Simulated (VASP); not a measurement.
# 1T-PtTe2 monolayer and its bilayer, part 3 of 9

What are the lattice, gap and band positions of 1T-PtTe2 monolayer, and what does a second sheet change?

VASP 6.6.1, plane waves and PAW; the level of theory is named at each step.

So far. Step 2 (Relaxing the monolayer): The run ended after 6 ionic steps, 0.092 eV below its first step, once forces and stress met EDIFFG = -0.015. Step 3 (A second relaxation): The start already met the threshold, so nothing moved.

## 4. Vacuum level and density of states

Level of this step: r2SCAN with rVV10; plane waves and PAW (Pt, Te) (VASP).

A static run writes the electrostatic potential without exchange and correlation (LVHAR), which is flat in the vacuum and gives the level to count from. The dipole correction cancels the field that unlike faces would set up across the vacuum.

INCAR

```
SYSTEM = Te2Pt
PREC = Normal
ENCUT = 350
EDIFF = 1E-06
NELM = 120
ISMEAR = 0
SIGMA = 0.03
LREAL = .FALSE.
ALGO = Normal
METAGGA = R2SCAN
LUSE_VDW = .TRUE.
IVDW_NL = 2
BPARAM = 11.95
CPARAM = 0.0093
LASPH = .TRUE.
NBANDS = 17
LORBIT = 11
LWAVE = .FALSE.
LCHARG = .TRUE.
IDIPOL = 3
LDIPOL = .TRUE.
DIPOL = 0.5 0.5 0.5
LVHAR = .TRUE.
LVACPOTAV = .TRUE.
NEDOS = 1500
LELF = .TRUE.
```

POSCAR

```
Te2Pt
1.0
    3.9584153291      0.0000000000      0.0000000000
   -1.9792076646      3.4280882337      0.0000000000
    0.0000000000      0.0000000000     22.0000000000
Pt Te
1 2
Direct
    0.0000000000      0.0000000000      0.5000000000
    0.3333333333      0.6666666667      0.4360182369
    0.6666666667      0.3333333333      0.5639817631
```

KPOINTS

```
Automatic mesh
0
Gamma
9 9 1
0 0 0
```

KPOINTS_OPT

```
Line mode
14
Line-mode
Reciprocal
  0.00000000   0.00000000   0.00000000 GAMMA
  0.50000000   0.00000000   0.00000000 M

  0.50000000   0.00000000   0.00000000 M
  0.33333333   0.33333333   0.00000000 K

  0.33333333   0.33333333   0.00000000 K
  0.00000000   0.00000000   0.00000000 GAMMA
```

PAW data sets: Pt and Te (PBE family, release 64).

Command:

```console
> mpirun -np 4 vasp_std
```

Log:

```text
[banner, memory and clock lines left out]
running    4 mpi-ranks, on    1 nodes
 distrk:  each k-point on    4 cores,    1 groups
 distr:  one band on    1 cores,    4 groups

 POSCAR found type information on POSCAR PtTe
 POSCAR found :  2 types and       3 ions
 [... a notice as in an earlier step ...]

 [... a notice as in an earlier step ...]

 LDA part: xc-table for (None), standard interpolation
|                                                                             |
|           W    W    AA    RRRRR   N    N  II  N    N   GGGG   !!!           |
|           W    W   A  A   R    R  NN   N  II  NN   N  G    G  !!!           |
|           W    W  A    A  R    R  N N  N  II  N N  N  G       !!!           |
|           W WW W  AAAAAA  RRRRR   N  N N  II  N  N N  G  GGG   !            |
|           WW  WW  A    A  R   R   N   NN  II  N   NN  G    G                |
|           W    W  A    A  R    R  N    N  II  N    N   GGGG   !!!           |
|                                                                             |
|     The number of bands has been changed from the values supplied in        |
|     The orbitals not found in the WAVECAR file will be initialized with     |
|     random numbers, which is usually adequate. For correlated               |
|     calculations, however, you should redo the groundstate calculation.     |
|     I found NBANDS = 17. Now, NBANDS = 20.                                  |
|                                                                             |

 POSCAR, INCAR and KPOINTS ok, starting setup
 FFT: planning ... GRIDC
 FFT: planning ... GRID_SOFT
 FFT: planning ... GRID
 WAVECAR not read
 entering main loop
       N       E                     dE             d eps       ncg     rms          rms(c)
Total rVV10 correction in eV:      0.7623274    30.9244809
DAV:   1     0.365007878066E+02    0.36501E+02   -0.57767E+03   480   0.584E+02
DAV:   2    -0.965492640245E+02   -0.13305E+03   -0.12597E+03   696   0.131E+02
DAV:   3    -0.107914080250E+03   -0.11365E+02   -0.11279E+02   596   0.451E+01
DAV:   4    -0.108121344592E+03   -0.20726E+00   -0.20718E+00   652   0.680E+00
DAV:   5    -0.108124057242E+03   -0.27126E-02   -0.27126E-02   712   0.783E-01    0.119E+01
Total rVV10 correction in eV:      0.7568819    30.9276202
DAV:   6    -0.102945031583E+03    0.51790E+01   -0.46796E+00   552   0.170E+01    0.803E+00
Total rVV10 correction in eV:      0.7581343    30.9268535
DAV:   7    -0.102801328487E+03    0.14370E+00   -0.10899E+00   528   0.919E+00    0.359E+00
Total rVV10 correction in eV:      0.7593832    30.9263429
DAV:   8    -0.102793230235E+03    0.80983E-02   -0.86733E-02   572   0.197E+00    0.116E+00
Total rVV10 correction in eV:      0.7606520    30.9258310
DAV:   9    -0.102781215754E+03    0.12014E-01   -0.62384E-02   532   0.200E+00    0.284E-01
Total rVV10 correction in eV:      0.7617553    30.9256884
DAV:  10    -0.102783247373E+03   -0.20316E-02   -0.67319E-03   556   0.428E-01    0.325E-01
Total rVV10 correction in eV:      0.7622742    30.9255370
DAV:  11    -0.102783628134E+03   -0.38076E-03   -0.20978E-04   624   0.857E-02    0.149E-01
Total rVV10 correction in eV:      0.7625368    30.9254004
DAV:  12    -0.102783592398E+03    0.35736E-04   -0.69663E-04   516   0.213E-01    0.224E-02
Total rVV10 correction in eV:      0.7628138    30.9252776
DAV:  13    -0.102783711047E+03   -0.11865E-03   -0.85124E-05   552   0.470E-02    0.431E-02
Total rVV10 correction in eV:      0.7629571    30.9251525
DAV:  14    -0.102783810620E+03   -0.99573E-04   -0.11105E-05   524   0.175E-02    0.102E-02
Total rVV10 correction in eV:      0.7633653    30.9248173
DAV:  15    -0.102784065950E+03   -0.25533E-03   -0.92923E-05   528   0.448E-02    0.384E-02
Total rVV10 correction in eV:      0.7634229    30.9247206
DAV:  16    -0.102784140196E+03   -0.74247E-04   -0.73478E-06   584   0.164E-02    0.177E-02
Total rVV10 correction in eV:      0.7634356    30.9246171
DAV:  17    -0.102784211492E+03   -0.71296E-04   -0.65935E-06   492   0.112E-02    0.298E-03
Total rVV10 correction in eV:      0.7634408    30.9245671
DAV:  18    -0.102784237655E+03   -0.26163E-04   -0.21345E-06   508   0.822E-03    0.956E-04
Total rVV10 correction in eV:      0.7634213    30.9245038
DAV:  19    -0.102784258473E+03   -0.20817E-04   -0.26477E-06   472   0.711E-03    0.180E-03
Total rVV10 correction in eV:      0.7634121    30.9244910
DAV:  20    -0.102784260603E+03   -0.21303E-05   -0.21595E-07   504   0.313E-03    0.153E-03
Total rVV10 correction in eV:      0.7634099    30.9244859
DAV:  21    -0.102784261131E+03   -0.52831E-06   -0.51177E-08   436   0.181E-03
|                                                                             |
|           W    W    AA    RRRRR   N    N  II  N    N   GGGG   !!!           |
|           W    W   A  A   R    R  NN   N  II  NN   N  G    G  !!!           |
|           W    W  A    A  R    R  N N  N  II  N N  N  G       !!!           |
|           W WW W  AAAAAA  RRRRR   N  N N  II  N  N N  G  GGG   !            |
|           WW  WW  A    A  R   R   N   NN  II  N   NN  G    G                |
|           W    W  A    A  R    R  N    N  II  N    N   GGGG   !!!           |
|                                                                             |
|     Did not find any points to average over, which means that no vacuum     |
|     field-free region was found. Please increase the size of  your cell     |
|     in the dimension of the dipole correction to obtain accurate            |
|     workfunction values.                                                    |
|                                                                             |

Total rVV10 correction in eV:      0.7634085    30.9244845
Total rVV10 correction in eV:      0.7634082    30.9244829
   1 F= -.10278426E+03 E0= -.10278426E+03  d E =-.609086E-12
 Start KPOINTS_OPT (optional k-point list driver)
k-point batch [1-12\42]
       N       E                     dE             ncg
DAV:   1    -0.760973720643E+01   -0.24590E+04      480
DAV:   2    -0.157541418761E+04   -0.15678E+04      628
DAV:   3    -0.173427328517E+04   -0.15886E+03      580
DAV:   4    -0.173772091273E+04   -0.34476E+01      688
DAV:   5    -0.173777328942E+04   -0.52377E-01      656
DAV:   6    -0.173777480705E+04   -0.15176E-02      732
DAV:   7    -0.173777485890E+04   -0.51855E-04      656
DAV:   8    -0.173777486118E+04   -0.22812E-05      588
DAV:   9    -0.173777486129E+04   -0.10911E-06      368
[...]
k-point batch [37-42\42]
       N       E                     dE             ncg
DAV:   1     0.254877769074E+04   -0.36200E+03      240
DAV:   2     0.177988506406E+04   -0.76889E+03      324
DAV:   3     0.169519266399E+04   -0.84692E+02      292
DAV:   4     0.169327728172E+04   -0.19154E+01      364
DAV:   5     0.169325280252E+04   -0.24479E-01      332
DAV:   6     0.169325194079E+04   -0.86173E-03      376
DAV:   7     0.169325190545E+04   -0.35335E-04      336
DAV:   8     0.169325190371E+04   -0.17412E-05      360
DAV:   9     0.169325190366E+04   -0.57143E-07      184
```

Wall time 49 s (4 MPI ranks of AMD EPYC 9R45, shared host); peak memory 0.66 GiB.

Parts of OUTCAR (step 4):

```text
The static configuration has the point symmetry D_3d.

 Found     12 irreducible k-points:

   k-points           NKPTS =     12   k-points in BZ     NKDIM =     12   number of bands    NBANDS=     20

   NELECT =      22.0000    total number of electrons

 E-fermi :  -1.5690

 k-point     1 :       0.0000    0.0000    0.0000
  band No.  band energies     occupation
    ...
      7      -5.3630      2.00000
      8      -3.8593      2.00000
      9      -2.5270      2.00000
     10      -1.7044      2.00000
     11      -1.7044      2.00000
     12       0.8292      0.00000
     13       0.8292      0.00000
     14       2.6286      0.00000
     15       2.7912      0.00000
     16       3.3732      0.00000
    ...

 k-point     2 :       0.1111    0.0000    0.0000
  band No.  band energies     occupation
    ...
      7      -5.4257      2.00000
      8      -4.0877      2.00000
      9      -2.3349      2.00000
     10      -2.1514      2.00000
     11      -1.8323      2.00000
     12      -0.0249      0.00000
     13       0.6295      0.00000
     14       2.9307      0.00000
     15       3.1390      0.00000
     16       3.6523      0.00000
    ...

  Total        0.0321560      0.0321560     -0.0544106     -0.0000000      0.0000000      0.0000000
  in kB        0.1725744      0.1725744     -0.2920102     -0.0000000      0.0000000      0.0000000
  external PRESSURE =       0.0177129 kB  Pullay stress =       0.0000000 kB

 POSITION                                       TOTAL-FORCE (eV/Angst)
 -----------------------------------------------------------------------------------
      0.00000      0.00000     11.00000         0.000000      0.000000      0.000000
     -0.00000      2.28539      9.59240         0.000000      0.000000     -0.013938
      1.97921      1.14270     12.40760        -0.000000      0.000000      0.013938
 -----------------------------------------------------------------------------------
    total drift:                                0.000000      0.000000      0.000000

  FREE ENERGIE OF THE ION-ELECTRON SYSTEM (eV)
  ---------------------------------------------------
  free  energy   TOTEN  =      -102.7842611313 eV

  energy  without entropy=     -102.7842611313  energy(sigma->0) =     -102.78426113

 vacuum level on the upper side and lower side of the slab         3.199         3.199

[... 9 parts as in an earlier step ...]

[... 5 further parts left out ...]
```

This step gave:

```yaml
fermi_energy: -1.569 eV
least_gap_on_mesh_and_path: 0.7777 eV
least_direct_gap_on_mesh_and_path: 1.353 eV
vacuum_levels: 3.199, 3.199 eV
ionisation_potentials_of_the_upper_and_lower_face: 4.903, 4.903 eV
electron_affinities_of_the_upper_and_lower_face: 4.126, 4.126 eV
```

The electronic bands at the labelled points (eV, zero at the valence-band top; v1 is the highest filled band, c1 the lowest empty one):

| point | v4 | v3 | v2 | v1 | c1 | c2 | c3 | c4 |
| --- | --- | --- | --- | --- | --- | --- | --- | --- |
| Γ | -2.15 | -0.82 | 0.00 | 0.00 | 2.53 | 2.53 | 4.33 | 4.50 |
| 0.46 of the way | -2.91 | -1.27 | -0.66 | -0.53 | 0.86 | 2.13 | 4.41 | 5.24 |
| M | -3.18 | -2.81 | -2.18 | -1.86 | 1.79 | 2.20 | 3.41 | 5.39 |
| 0.46 of the way | -3.25 | -3.12 | -1.79 | -1.79 | 1.33 | 1.65 | 4.15 | 6.35 |
| K | -3.42 | -2.78 | -1.84 | -1.84 | 1.12 | 1.12 | 4.62 | 7.00 |
| 0.46 of the way | -3.15 | -1.68 | -1.65 | -0.53 | 0.98 | 1.56 | 5.03 | 5.53 |
| Γ | -2.15 | -0.82 | 0.00 | 0.00 | 2.53 | 2.53 | 4.33 | 4.50 |

Of the projections kept (Pt, Te), the largest for each band there; the rest of the weight can lie on other orbitals:

| point | v4 | v3 | v2 | v1 | c1 | c2 | c3 | c4 |
| --- | --- | --- | --- | --- | --- | --- | --- | --- |
| Γ | Pt 0.79 | Te 0.96 | Te 0.87 | Te 0.87 | Te 0.62 | Te 0.62 | Te 0.60 | Te 0.66 |
| M | Pt 0.97 | Pt 0.82 | Te 0.78 | Te 0.87 | Pt 0.50 | Te 0.61 | Pt 0.60 | Te 0.69 |
| K | Pt 0.99 | Te 0.76 | Pt 0.69 | Pt 0.69 | Te 0.53 | Te 0.53 | Pt 0.54 | Te 0.65 |
| Γ | Pt 0.79 | Te 0.96 | Te 0.87 | Te 0.87 | Te 0.62 | Te 0.62 | Te 0.60 | Te 0.66 |

Zero at the Fermi level. Table of planar average of the electrostatic potential by height:

| height (Å) | planar average of the electrostatic potential (eV) |
| --- | --- |
| 0 | 4.77 |
| 1 | 4.77 |
| 2 | 4.77 |
| 3 | 4.77 |
| 4 | 4.77 |
| 5 | 4.77 |
| 6 | 4.77 |
| 7 | 4.72 |
| 8 | 4.09 |
| 9 | -6.03 |
| 10 | -11.7 |
| 11 | -10.2 |
| 12 | -11.7 |
| 13 | -6.03 |
| 14 | 4.09 |
| 15 | 4.72 |
| 16 | 4.77 |
| 17 | 4.77 |
| 18 | 4.77 |
| 19 | 4.77 |
| 20 | 4.77 |
| 21 | 4.77 |

Density of states in the PAW spheres, an atom over height of the layer and energy from the Fermi level.

Ten even steps from '_' (0.00 states/eV) to '@' (2.94 states/eV), each cell a mean:
```
______
______
______
......
......
..::..
..--..
__::__
__--__
__##__
__%%__
__@@__
..@@..
__--__
..%%..
..@@..
__::__
__..__
______
______
______
______
```
Columns: height of the layer (Å) from 9.6 to 12.4; rows upwards: energy from the Fermi level (eV) from -7.9 to 0.5.

Valence density in the ca plane at fractional y = 0.000, with atoms of Pt within 0.2 Å of it. It is the smooth field of the valence electrons, not physical close to the nuclei.

Ten steps, logarithmic in the rise over the least value, from '0' (0.0 e/Å³) to '9' (3.4 e/Å³), each cell a mean:
```
00000000000000000012358999853210000000000000
00000000000000000112356787653211000000000000
00000000000000001123445565544321100000000000
00000000000000001234444444444432100000000000
00000000000000001234444333444432100000000000
00000000000000001234444434444432100000000000
00000000000000001233444555444332100000000000
00000000000000000123445676543321000000000000
00000000000000000112357898753210000000000000
00000000000000000012368999853210000000000000
```
Columns run along c (16.0 Å, from fractional 0.10 to 0.83 of the cell), rows up along a (4.0 Å). Atoms in or near the plane, at fractional coordinates: Pt at (0.50, 0.00).

ELF in the ca plane at fractional y = 0.000, with atoms of Pt within 0.2 Å of it. It is the smooth field of the valence electrons, not physical close to the nuclei.

Ten even steps from '0' (0.00) to '9' (0.80), each cell a mean:
```
00000000000000000001343000343100000000000000
00000000000000000123444323444321000000000000
00000000000000012456665444566654210000000000
00000000000000136788876433678888641000000000
00000000000001257999986323689999853100000000
00000000000000247899886323688998752000000000
00000000000000124677775434577776421000000000
00000000000000001234554434445432100000000000
00000000000000000012343101343210000000000000
00000000000000000001343010343100000000000000
```
Columns run along c (16.0 Å, from fractional 0.10 to 0.83 of the cell), rows up along a (4.0 Å). Atoms in or near the plane, at fractional coordinates: Pt at (0.50, 0.00).

The map of layer states is cut here 0.5 eV above the Fermi level, so it leaves out the states above that.

The vacuum level lies 4.90 eV above the highest filled level at the upper face; both faces agree, as the slab has next to no dipole.

The program found no field-free point at its default tolerance, but its printed level agrees with the flat part of the planar average.

(Part 3 of 9 ends here.)

[Lines on the potential files, build, host, timing and source positions are cut from VASP's logs without a mark.]

[Logs are printed without paths, hosts, clocks, repeated set-up lines and the standing remarks that a program may print on its own settings, such as how far it seeks lower states.]

[Hosts, paths, dates, database ids (printed as entryN), source tags and the programs' standing remarks are cut or masked in the printed files.]

[Runs that stopped without an error message from VASP are left out.]

[In band tables of VASP the shares of atoms and orbitals are scaled to a sum of 1 inside the atoms' spheres.]
